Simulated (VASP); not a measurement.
Computed with PBE GGA, VASP's PBE PAW potentials (set 64) (plane waves; VASP).

VASP input:

**POSCAR**
```
Al3Sc
8.214060
  0.4999999771   0.0000000000   0.0000000000
  0.0000000000   0.4999999771   0.0000000000
  0.0000000000   0.0000000000   0.4999999771
Sc Al
1 3
Direct
  0.0000000000   0.0000000000   0.0000000000
  0.0000000000   0.5000000000   0.5000000000
  0.5000000000   0.0000000000   0.5000000000
  0.5000000000   0.5000000000   0.0000000000
```

### INCAR
```
ALGO = Normal
EDIFF = 1E-7
ENCUT = 520
GGA = PE
ICHARG = 11
ISMEAR = 0
LASPH = .TRUE.
LCHARG = .FALSE.
LMAXMIX = 4
LORBIT = 11
LREAL = .FALSE.
LWAVE = .FALSE.
NELM = 100
PREC = Accurate
SIGMA = 0.05
SYSTEM = Al3Sc
```

### KPOINTS
```
k-points along high-symmetry lines
15
Line-mode
Reciprocal
  0.000000   0.000000   0.000000 ! GAMMA
  0.000000   0.500000   0.000000 ! X

  0.000000   0.500000   0.000000 ! X
  0.500000   0.500000   0.000000 ! M

  0.500000   0.500000   0.000000 ! M
  0.000000   0.000000   0.000000 ! GAMMA

  0.000000   0.000000   0.000000 ! GAMMA
  0.500000   0.500000   0.500000 ! R

  0.500000   0.500000   0.500000 ! R
  0.000000   0.500000   0.000000 ! X

  0.500000   0.500000   0.500000 ! R
  0.500000   0.500000   0.000000 ! M
```

POTCAR, in this order: Sc_sv Al (PBE.64 set). Program: vasp_std. Read from the step before: CHGCAR.

The resulting files:

OUTCAR:
```
 ion  position               nearest neighbor table
   1  0.000  0.000  0.000-   2 2.90   3 2.90   4 2.90   2 2.90   3 2.90   2 2.90   4 2.90   2 2.90
                             3 2.90   4 2.90   3 2.90   4 2.90
   2  0.000  0.500  0.500-   1 2.90   3 2.90   4 2.90   1 2.90   4 2.90   1 2.90   3 2.90   1 2.90
                             3 2.90   4 2.90   4 2.90   3 2.90
   3  0.500  0.000  0.500-   1 2.90   2 2.90   4 2.90   1 2.90   4 2.90   2 2.90   4 2.90   4 2.90
                             1 2.90   2 2.90   1 2.90   2 2.90
   4  0.500  0.500  0.000-   1 2.90   2 2.90   3 2.90   2 2.90   3 2.90   1 2.90   3 2.90   3 2.90
                             1 2.90   2 2.90   2 2.90   1 2.90
  LATTYP: Found a simple cubic cell.
 ALAT       =     4.1070298119
 Subroutine PRICEL returns:
 Original cell was already a primitive cell.
 Subroutine GETGRP returns: Found 48 space group operations
The static configuration has the point symmetry O_h .
The dynamic configuration has the point symmetry O_h .
 Subroutine INISYM returns: Found 48 space group operations
   k-points           NKPTS =     90   k-points in BZ     NKDIM =     90   number of bands    NBANDS=     14
   number of dos      NEDOS =    301   number of ions     NIONS =      4
   total plane-waves  NPLWV =  32768
   dimension x,y,z NGX =    32 NGY =   32 NGZ =   32
   dimension x,y,z NGXF=    64 NGYF=   64 NGZF=   64
   ions per type =               1   3
   PREC   = accura    normal or accurate (medium, high low for compatibility)
   ISTART =      0    job   : 0-new  1-cont  2-samecut
...
```

OSZICAR:
```
       N       E                     dE             d eps       ncg     rms          rms(c)
DAV:   1     0.115881791223E+03    0.11588E+03   -0.85360E+03  2528   0.130E+03
DAV:   2    -0.115743613561E+02   -0.12746E+03   -0.12554E+03  2526   0.355E+02
DAV:   3    -0.193942584701E+02   -0.78199E+01   -0.73648E+01  3976   0.735E+01
DAV:   4    -0.195373497992E+02   -0.14309E+00   -0.14271E+00  3468   0.991E+00
DAV:   5    -0.195405745601E+02   -0.32248E-02   -0.32238E-02  3618   0.157E+00
DAV:   6    -0.195406441383E+02   -0.69578E-04   -0.69574E-04  3540   0.275E-01
DAV:   7    -0.195406461149E+02   -0.19767E-05   -0.19762E-05  3684   0.398E-02
DAV:   8    -0.195406461469E+02   -0.32004E-07   -0.31949E-07  2716   0.540E-03
   1 F= -.19540646E+02 E0= -.19540062E+02  d E =-.116788E-02
```

### OUTCAR
```
 val. band max:        6.9523637200   @ k =   0.1429   0.1429   0.0000

 cond. band min:       6.9650855824   @ k =   0.2857   0.5000   0.0000



 k-point     1 :       0.0000    0.0000    0.0000
  band No.  band energies     occupation
      1     -41.8700      2.00000
      2     -20.5681      2.00000
      3     -20.5681      2.00000
      4     -20.5681      2.00000
      5      -2.8111      2.00000
      6       4.5443      2.00000
      7       4.5443      2.00000
      8       5.3387      2.00000
      9       5.3387      2.00000
     10       5.3387      2.00000
     11       8.4110      0.00000
     12       8.4486      0.00000
     13       8.4486      0.00000
     14       8.4486      0.00000

 k-point     2 :       0.0000    0.0357    0.0000
  band No.  band energies     occupation
      1     -41.8700      2.00000
      2     -20.5684      2.00000
      3     -20.5680      2.00000
      4     -20.5680      2.00000
      5      -2.7994      2.00000
      6       4.3930      2.00000
      7       4.5536      2.00000
      8       5.3404      2.00000
      9       5.3404      2.00000
     10       5.4564      2.00000
     11       8.4409      0.00000
     12       8.4409      0.00000
     13       8.4523      0.00000
     14       8.4631      0.00000

 k-point     3 :       0.0000    0.0714    0.0000
  band No.  band energies     occupation
      1     -41.8699      2.00000
      2     -20.5696      2.00000
      3     -20.5680      2.00000
      4     -20.5680      2.00000
      5      -2.7645      2.00000
      6       4.0700      2.00000
      7       4.5814      2.00000
      8       5.3454      2.00000
      9       5.3454      2.00000
     10       5.6833      2.00000
     11       8.4188      0.00000
     12       8.4188      0.00000
     13       8.4633      0.00000
     14       8.6129      0.00000

 k-point     4 :       0.0000    0.1071    0.0000
  band No.  band energies     occupation
      1     -41.8699      2.00000
...
```

The density is held fixed in this step, so its total energy and stress have no physical meaning.

The compound is Al3Sc in the L1_2 structure. It is a metal: the "val. band max" and "cond. band min" above are only the highest filled and lowest empty levels among the sampled k-points, and the small distance between them is no band gap. It was relaxed first.
